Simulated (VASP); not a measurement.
```
Fe3N
1.0
    0.00000     2.94667     2.94667
    2.94667     0.00000     2.94667
    2.94667     2.94667     0.00000
N Fe
1 3
Cartesian
  0.00000   0.00000   0.00000
  2.94667   2.94667   2.94667
  1.47333   1.47333   1.47333
  4.42000   4.42000   4.42000
```
Starting moments (μB, in the order of the record's atoms N Fe Fe Fe): 0.0 4.0 4.0 4.0.

The base run (VASP): PBE GGA, plane waves, VASP's PBE PAW potentials (set 64). Run with 520 eV cut-off, 6×6×6 Γ-centred mesh, Gaussian smearing of 0.050 eV, potentials N Fe.

The k-mesh is varied in both its spacing (KSPACING) and its centring (KGAMMA = .TRUE. centres it on Γ), so the rows don't show the effect of spacing alone. ΔE counts from the most expensive setting. The base run took about 30 core-seconds. The timings are rough (shared machines, no repeats); factors under 2 mean little.

Pressures at a finite cut-off, here 520 eV, hold a Pulay part, which wasn't tested here.

| setting | cost over the base run | electronic steps | ΔE (meV/atom) | pressure (GPa) |
|---|---|---|---|---|
| KGAMMA = .FALSE., KSPACING = 0.6, KPOINTS file removed | within a factor of 2 | 18 | -2.2 | -17.75 |
| base run | reference | 18 | -2.7 | -17.49 |
| KGAMMA = .TRUE., KSPACING = 0.5, KPOINTS file removed | within a factor of 2 | 19 | -15.5 | -17.39 |
| KGAMMA = .FALSE., KSPACING = 0.35, KPOINTS file removed | within a factor of 2 | 17 | 0.2 | -17.57 |
| KGAMMA = .TRUE., KSPACING = 0.2, KPOINTS file removed | about 3 times | 18 | -0.7 | -17.52 |
| KGAMMA = .TRUE., KSPACING = 0.16, KPOINTS file removed | about 4 times | 17 | 0.0 | -17.52 |

Left out are runs that failed, have no time on record or changed the cell.

The structure was generated: Fe3N was put into the D03 type (Fm-3m), which need not be its known phase. The cell was not relaxed at this level.
